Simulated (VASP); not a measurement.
A convergence study with VASP on Ni (fcc): one setting is varied, all else stays as given below, so the limit is that of these other settings. Each run relaxes cell and ions from the cell shown. The basis is that of the starting cell, so low cut-offs carry a Pulay error.

```
CELL_PARAMETERS angstrom
      0.00000     1.76000     1.76000
      1.76000     0.00000     1.76000
      1.76000     1.76000     0.00000
ATOMIC_POSITIONS crystal
  Ni 0.00000 0.00000 0.00000
```
Starting moments (μB, in the order of the record's atoms Ni): 0.8.

Computed with PBEsol GGA, VASP's PBE PAW potentials (set 64) (plane waves; VASP). The tightest run used: 700 eV cut-off, 15×15×15 Γ-centred mesh, first-order Methfessel-Paxton smearing of 0.10 eV, potentials Ni.

Problem. The settings run are ENCUT = 200; ENCUT = 250; ENCUT = 300; ENCUT = 350; ENCUT = 400; ENCUT = 450; ENCUT = 500; ENCUT = 550; ENCUT = 600; ENCUT = 650; ENCUT = 700. From which on does the relaxed volume stay within 0.02 Å³/atom of the tightest run?

Solution. From ENCUT = 450 on: it is off by 0.004 there and by no more than 0.02 in any finer run, while ENCUT = 400 is off by 0.023.
| setting | relaxed volume (Å³/atom) | E (eV/atom) | moment (μB) | plane waves | difference judged (Å³/atom) |
|---|---|---|---|---|---|
| ENCUT = 200 | 8.995 | -6.4179 | 0.000 | 76 | 1.387 |
| ENCUT = 250 | 10.083 | -6.1553 | 0.628 | 113 | 0.299 |
| ENCUT = 300 | 10.374 | -6.1473 | 0.641 | 138 | 0.008 |
| ENCUT = 350 | 10.353 | -6.1440 | 0.639 | 170 | 0.029 |
| ENCUT = 400 | 10.358 | -6.1391 | 0.638 | 204 | 0.023 |
| ENCUT = 450 | 10.378 | -6.1364 | 0.638 | 259 | 0.004 |
| ENCUT = 500 | 10.387 | -6.1359 | 0.639 | 291 | 0.005 |
| ENCUT = 550 | 10.379 | -6.1360 | 0.638 | 331 | 0.003 |
| ENCUT = 600 | 10.378 | -6.1361 | 0.638 | 375 | 0.004 |
| ENCUT = 650 | 10.379 | -6.1359 | 0.638 | 424 | 0.002 |
| ENCUT = 700 | 10.382 | -6.1358 | 0.638 | 477 | 0.000 |

The compound is Ni in the fcc structure.
